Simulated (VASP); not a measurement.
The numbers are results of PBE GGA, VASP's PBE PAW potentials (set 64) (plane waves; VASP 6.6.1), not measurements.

VASP ran on this input.

### POSCAR
```
CoO
1
    4.3507380000     2.1753690000     2.1753690000
    2.1753690000     4.3507380000     2.1753690000
    2.1753690000     2.1753690000     4.3507380000
Co O
2 2
Direct
  0.0000000000   0.0000000000   0.0000000000
  0.5000000000   0.5000000000   0.5000000000
  0.2500000000   0.2500000000   0.2500000000
  0.7500000000   0.7500000000   0.7500000000
```

### KPOINTS
```
Automatic mesh
0
G
  4 4 4
```

### INCAR
```
ALGO = Normal
EDIFF = 1E-6
ENCUT = 400
GGA = PE
ISIF = 2
ISMEAR = 0
ISPIN = 2
LASPH = .True.
LCHARG = .False.
LMAXMIX = 4
LORBIT = 11
LREAL = .False.
LWAVE = .False.
MAGMOM = 3.0 -3.0 2*0.0
NELM = 100
PREC = Accurate
SIGMA = 0.02
SYSTEM = CoO
```

POTCAR, in this order: Co O (PBE.64 set). Program: vasp_std.

What VASP printed:

OSZICAR:
```
       N       E                     dE             d eps       ncg     rms          rms(c)
DAV:   1     0.221507856172E+03    0.22151E+03   -0.12428E+04   996   0.156E+03
DAV:   2     0.279898176455E+00   -0.22123E+03   -0.20903E+03  1009   0.360E+02
DAV:   3    -0.301118032473E+02   -0.30392E+02   -0.28743E+02  1242   0.147E+02
DAV:   4    -0.315742533064E+02   -0.14625E+01   -0.14315E+01  1171   0.332E+01
DAV:   5    -0.316291558914E+02   -0.54903E-01   -0.53889E-01  1335   0.569E+00    0.194E+01
DAV:   6    -0.291596406473E+02    0.24695E+01   -0.65038E+01  1457   0.114E+02    0.287E+01
DAV:   7    -0.261942673579E+02    0.29654E+01   -0.39749E+01  1460   0.104E+02    0.100E+01
DAV:   8    -0.263413298687E+02   -0.14706E+00   -0.27655E+00  1308   0.180E+01    0.597E+00
DAV:   9    -0.263743537741E+02   -0.33024E-01   -0.25946E+00  1641   0.243E+01    0.436E+00
DAV:  10    -0.263360701853E+02    0.38284E-01   -0.23303E-01  1337   0.827E+00    0.310E+00
DAV:  11    -0.262801107036E+02    0.55959E-01   -0.28163E-01  1468   0.105E+01    0.126E+00
DAV:  12    -0.262853851441E+02   -0.52744E-02   -0.67519E-02  1476   0.359E+00    0.809E-01
DAV:  13    -0.262816269543E+02    0.37582E-02   -0.11240E-02  1268   0.286E+00    0.501E-01
DAV:  14    -0.262855984158E+02   -0.39715E-02   -0.18725E-02  1431   0.183E+00    0.229E-01
DAV:  15    -0.262855862438E+02    0.12172E-04   -0.12293E-03  1222   0.504E-01    0.161E-01
DAV:  16    -0.262854061305E+02    0.18011E-03   -0.11726E-03  1573   0.610E-01    0.301E-02
DAV:  17    -0.262854186816E+02   -0.12551E-04   -0.17604E-04  1351   0.147E-01    0.208E-02
DAV:  18    -0.262854205950E+02   -0.19133E-05   -0.29025E-05  1249   0.892E-02    0.122E-02
DAV:  19    -0.262854225081E+02   -0.19132E-05   -0.84282E-06   958   0.436E-02    0.532E-03
DAV:  20    -0.262854225600E+02   -0.51888E-07   -0.19647E-06   669   0.228E-02
   1 F= -.26285423E+02 E0= -.26284841E+02  d E =-.116245E-02  mag=    -0.0000
```

**OUTCAR**
```
------------------------ aborting loop because EDIFF is reached ----------------------------------------
  FORCE on cell =-STRESS in cart. coord.  units (eV):
  Direction    XX          YY          ZZ          XY          YZ          ZX
  --------------------------------------------------------------------------------------
  Total       -4.4937462     -4.4937462     -4.4937462      0.2859972      0.2859972      0.2859972
  in kB     -174.8478629   -174.8478629   -174.8478629     11.1279073     11.1279073     11.1279073
  external PRESSURE =    -174.8478629 kB  Pullay stress =       0.0000000 kB
  volume of cell :       41.18
      direct lattice vectors                 reciprocal lattice vectors
     4.350738000  2.175369000  2.175369000     0.344769094 -0.114923031 -0.114923031
     2.175369000  4.350738000  2.175369000    -0.114923031  0.344769094 -0.114923031
     2.175369000  2.175369000  4.350738000    -0.114923031 -0.114923031  0.344769094
 POSITION                                       TOTAL-FORCE (eV/Angst)
 -----------------------------------------------------------------------------------
      0.00000      0.00000      0.00000         0.000000     -0.000000     -0.000000
      4.35074      4.35074      4.35074         0.000000     -0.000000     -0.000000
      2.17537      2.17537      2.17537        -0.000000     -0.000000      0.000000
      6.52611      6.52611      6.52611        -0.000000      0.000000      0.000000
 -----------------------------------------------------------------------------------
    total drift:                                0.000000      0.000000      0.000000
  FREE ENERGIE OF THE ION-ELECTRON SYSTEM (eV)
  ---------------------------------------------------
  free  energy   TOTEN  =       -26.2854225600 eV

  energy  without entropy=      -26.2842601123  energy(sigma->0) =      -26.28484134

 total charge

# of ion       s       p       d       tot
------------------------------------------
    1        0.274   0.314   7.120   7.708
    2        0.274   0.314   7.120   7.708
    3        1.585   3.396   0.000   4.981
    4        1.585   3.396   0.000   4.981
--------------------------------------------------
tot          3.719   7.421  14.239  25.379

 magnetization (x)

# of ion       s       p       d       tot
------------------------------------------
    1       -0.001  -0.003   2.467   2.463
    2        0.001   0.003  -2.467  -2.463
    3        0.000   0.000   0.000   0.000
    4        0.000   0.000   0.000   0.000
--------------------------------------------------
tot          0.000   0.000   0.000   0.000
```
(Selected blocks of OUTCAR.)

At this cut-off the stress carries a Pulay error, which pulls relaxed volumes low.

The structure is a typed CoO crystal. The cell was not relaxed at this level. The k-mesh is coarse (spacing up to 0.60 per Å, 2π included), so the numbers may not be converged in it. The run is one of a series of settings (KPOINTS 4×4×4 Γ-centred mesh against the base run), some of them coarse on purpose.
